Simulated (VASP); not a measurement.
These are vdW-DF2, VASP's PBE PAW potentials (set 64) (plane waves; VASP) values and carry that method's errors.

VASP ran on this input.

### KPOINTS
```
Automatic mesh
0
Gamma
8 8 8
0 0 0
```

### POSCAR
```
Mg2Sn
1
    0.0000000000     3.4572737984     3.4572737984
    3.4572737984     0.0000000000     3.4572737984
    3.4572737984     3.4572737984     0.0000000000
Mg Sn
2 1
Direct
  0.2500000000   0.2500000000   0.2500000000
  0.7500000000   0.7500000000   0.7500000000
  0.0000000000   0.0000000000   0.0000000000
```

INCAR:
```
SYSTEM = Mg2Sn
PREC = Accurate
ENCUT = 520
EDIFF = 1E-7
NELM = 100
ALGO = Normal
LREAL = .FALSE.
LASPH = .TRUE.
ISMEAR = 1
SIGMA = 0.1
GGA = ML
ZAB_VDW = -1.8867
LUSE_VDW = .TRUE.
AGGAC = 0.0
LMAXMIX = 4
LWAVE = .FALSE.
LCHARG = .FALSE.
ISIF = 2
```

POTCAR, in this order: Mg Sn_d (PBE.64 set). Program: vasp_std.

Unless said otherwise, spin-orbit coupling is left out, though it shifts the bands of the heavy elements here.

Question: What does the run give for the energy per atom (σ→0), band gap (on the k-mesh)?

Answer: 
```
Property                                                     Value
------------------------  ----------------------------------------
energy per atom (σ→0)                               -0.117 eV/atom
band gap (on the k-mesh)  none (metal, semimetal or under 0.01 eV)
```

### OSZICAR
```
...
DAV:   9    -0.349999440348E+00   -0.83238E-03   -0.36647E-03   849   0.748E-01    0.403E-02
DAV:  10    -0.350048664390E+00   -0.49224E-04   -0.25983E-04   909   0.129E-01    0.110E-02
DAV:  11    -0.350065944522E+00   -0.17280E-04   -0.52051E-05   849   0.738E-02    0.373E-03
DAV:  12    -0.350067183131E+00   -0.12386E-05   -0.27842E-06   958   0.199E-02    0.258E-03
DAV:  13    -0.350067706508E+00   -0.52338E-06   -0.47833E-07   879   0.688E-03    0.390E-04
DAV:  14    -0.350067846112E+00   -0.13960E-06   -0.76202E-08   512   0.322E-03    0.383E-04
DAV:  15    -0.350067779391E+00    0.66721E-07   -0.10077E-08   477   0.130E-03
   1 F= -.35006778E+00 E0= -.34978035E+00  d E =-.862282E-03
```

The compound is Mg2Sn in the antifluorite structure. It was relaxed first, which changed the volume by +7 %.
